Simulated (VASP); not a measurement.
These are PBEsol GGA, VASP's PBE PAW potentials (set 64) (plane waves; VASP 6.6.1) values and carry that method's errors.

Input for VASP

File KPOINTS:
```
kpoints
0
gamma
  4 4 6
```

**INCAR**
```
# general
SYSTEM  = ZnF2
PREC    = Accurate
ENCUT   = 530
LREAL   = .FALSE.
LASPH   = .TRUE.

# electronic loop
EDIFF   = 1E-6
NELM    = 100
ALGO    = Normal
LMAXMIX = 4

# smearing
ISMEAR  = 0
SIGMA   = 0.05

# functional
GGA     = PS

# ions
IBRION  = 2
NSW     = 60
ISIF    = 3
EDIFFG  = -0.02

# output
LWAVE   = .FALSE.
LCHARG  = .FALSE.
```

File POSCAR:
```
ZnF2
1.0
  4.7147224147   0.0000000000   0.0000000000
  0.0000000000   4.7147224147   0.0000000000
  0.0000000000   0.0000000000   3.1403758536
Zn F
2 4
Cart
  0.0000000000   0.0000000000   3.1403758536
  2.3573612073   2.3573612073   1.5701879268
  1.4293626330   1.4293626330   0.0000000000
  3.7867238404   0.9279985743   1.5701879268
  0.9279985743   3.7867238404   1.5701879268
  3.2853597817   3.2853597817   3.1403758536
```

POTCAR, in this order: Zn F (PBE.64 set). Program: vasp_std.

The resulting files:

File OSZICAR:
```
       N       E                     dE             d eps       ncg     rms          rms(c)
DAV:   1     0.601290301341E+03    0.60129E+03   -0.28031E+04  1488   0.230E+03
DAV:   2     0.422833290265E+02   -0.55901E+03   -0.53588E+03  1629   0.542E+02
DAV:   3    -0.254389022264E+02   -0.67722E+02   -0.66931E+02  1733   0.198E+02
DAV:   4    -0.269696570829E+02   -0.15308E+01   -0.15277E+01  1670   0.320E+01
DAV:   5    -0.269839032755E+02   -0.14246E-01   -0.14245E-01  1733   0.302E+00    0.139E+01
DAV:   6    -0.246566624671E+02    0.23272E+01   -0.68252E+00  2363   0.461E+01    0.894E+00
DAV:   7    -0.247517922331E+02   -0.95130E-01   -0.20171E+00  1551   0.100E+01    0.545E+00
DAV:   8    -0.247737987282E+02   -0.22006E-01   -0.72863E-01  2337   0.185E+01    0.188E+00
DAV:   9    -0.247085711605E+02    0.65228E-01   -0.25283E-01  2545   0.158E+01    0.204E-01
DAV:  10    -0.247136593020E+02   -0.50881E-02   -0.55001E-02  1965   0.228E+00    0.227E-01
DAV:  11    -0.247130540730E+02    0.60523E-03   -0.33218E-03  2297   0.123E+00    0.814E-02
DAV:  12    -0.247131216651E+02   -0.67592E-04   -0.12853E-03  1675   0.306E-01    0.336E-02
DAV:  13    -0.247131013226E+02    0.20343E-04   -0.71504E-05  2167   0.124E-01    0.115E-02
DAV:  14    -0.247131010403E+02    0.28233E-06   -0.10974E-05  2096   0.466E-02    0.542E-03
DAV:  15    -0.247131006603E+02    0.37996E-06   -0.12774E-06  1010   0.158E-02
   1 F= -.24713101E+02 E0= -.24713101E+02  d E =-.247131E+02
       N       E                     dE             d eps       ncg     rms          rms(c)
DAV:   1    -0.247179937851E+02   -0.48927E-02   -0.14529E-01  1798   0.458E+00    0.551E-01
DAV:   2    -0.247137927395E+02    0.42010E-02   -0.20877E-02  1716   0.159E+00    0.159E-01
DAV:   3    -0.247134492705E+02    0.34347E-03   -0.46408E-04  1735   0.749E-01    0.890E-02
DAV:   4    -0.247133388735E+02    0.11040E-03   -0.25698E-04  2448   0.276E-01    0.203E-02
DAV:   5    -0.247133390000E+02   -0.12646E-06   -0.61817E-05  1601   0.102E-01    0.568E-03
DAV:   6    -0.247133388720E+02    0.12801E-06   -0.28709E-06  1215   0.459E-02
   2 F= -.24713339E+02 E0= -.24713339E+02  d E =-.238212E-03
       N       E                     dE             d eps       ncg     rms          rms(c)
DAV:   1    -0.247133994602E+02   -0.60460E-04   -0.19057E-03  1812   0.528E-01    0.626E-02
DAV:   2    -0.247133450544E+02    0.54406E-04   -0.27119E-04  1782   0.188E-01    0.183E-02
DAV:   3    -0.247133405214E+02    0.45330E-05   -0.60080E-06  1651   0.853E-02    0.102E-02
DAV:   4    -0.247133388547E+02    0.16667E-05   -0.19940E-06   987   0.316E-02    0.246E-03
DAV:   5    -0.247133389931E+02   -0.13841E-06   -0.28728E-06  1144   0.262E-02
   3 F= -.24713339E+02 E0= -.24713339E+02  d E =-.238333E-03
       N       E                     dE             d eps       ncg     rms          rms(c)
DAV:   1    -0.247135700828E+02   -0.23123E-03   -0.76107E-03  1783   0.104E+00    0.127E-01
DAV:   2    -0.247133460114E+02    0.22407E-03   -0.11063E-03  1738   0.366E-01    0.364E-02
DAV:   3    -0.247133281193E+02    0.17892E-04   -0.24459E-05  1707   0.172E-01    0.203E-02
DAV:   4    -0.247133221948E+02    0.59245E-05   -0.13202E-05  2166   0.635E-02    0.455E-03
DAV:   5    -0.247133221975E+02   -0.26412E-08   -0.37064E-06  1150   0.258E-02
   4 F= -.24713322E+02 E0= -.24713322E+02  d E =-.221537E-03
```

File OUTCAR:
```
------------------------ aborting loop because EDIFF is reached ----------------------------------------
  FORCE on cell =-STRESS in cart. coord.  units (eV):
  Direction    XX          YY          ZZ          XY          YZ          ZX
  --------------------------------------------------------------------------------------
  Total       -0.0460366     -0.0460366     -0.1192122      0.0000000      0.0000000      0.0000000
  in kB       -1.0525536     -1.0525536     -2.7255977      0.0000000      0.0000000      0.0000000
  external PRESSURE =      -1.6102349 kB  Pullay stress =       0.0000000 kB
  volume of cell :       70.08
      direct lattice vectors                 reciprocal lattice vectors
     4.722038865  0.000000000  0.000000000     0.211772929  0.000000000  0.000000000
    -0.000000000  4.722038865  0.000000000    -0.000000000  0.211772929  0.000000000
     0.000000000  0.000000000  3.142754282     0.000000000  0.000000000  0.318192232
 POSITION                                       TOTAL-FORCE (eV/Angst)
 -----------------------------------------------------------------------------------
      4.72204      4.72204      3.14275         0.000000      0.000000      0.000000
      2.36102      2.36102      1.57138         0.000000      0.000000      0.000000
      1.43292      1.43292      0.00000         0.013657      0.013657      0.000000
      3.79394      0.92810      1.57138         0.013657     -0.013657      0.000000
      0.92810      3.79394      1.57138        -0.013657      0.013657      0.000000
      3.28912      3.28912      3.14275        -0.013657     -0.013657     -0.000000
 -----------------------------------------------------------------------------------
    total drift:                                0.000000      0.000000      0.000000
  FREE ENERGIE OF THE ION-ELECTRON SYSTEM (eV)
  ---------------------------------------------------
  free  energy   TOTEN  =       -24.7133221975 eV

  energy  without entropy=      -24.7133221975  energy(sigma->0) =      -24.71332220

 reached required accuracy - stopping structural energy minimisation
```
(Selected blocks of OUTCAR.)

CONTCAR:
```
ZnF2
   1.00000000000000
     4.7220388647051585    0.0000000000000000    0.0000000000000000
    -0.0000000000000000    4.7220388647051585    0.0000000000000000
     0.0000000000000000    0.0000000000000000    3.1427542821158565
  Zn              F
     2     4
Direct
     1.0000000000000000    1.0000000000000000    1.0000000000000000
     0.5000000000000000    0.5000000000000000    0.5000000000000000
     0.3034539138187530    0.3034539138187530    0.0000000000000000
     0.8034539138187531    0.1965460861812470    0.5000000000000000
     0.1965460861812470    0.8034539138187531    0.5000000000000000
     0.6965460861812469    0.6965460861812469    1.0000000000000000
```

The compound is ZnF2 in the rutile structure. This run relaxes it. Symmetry was kept, so distortions that lower it aren't found. The start is the result of an earlier pass.
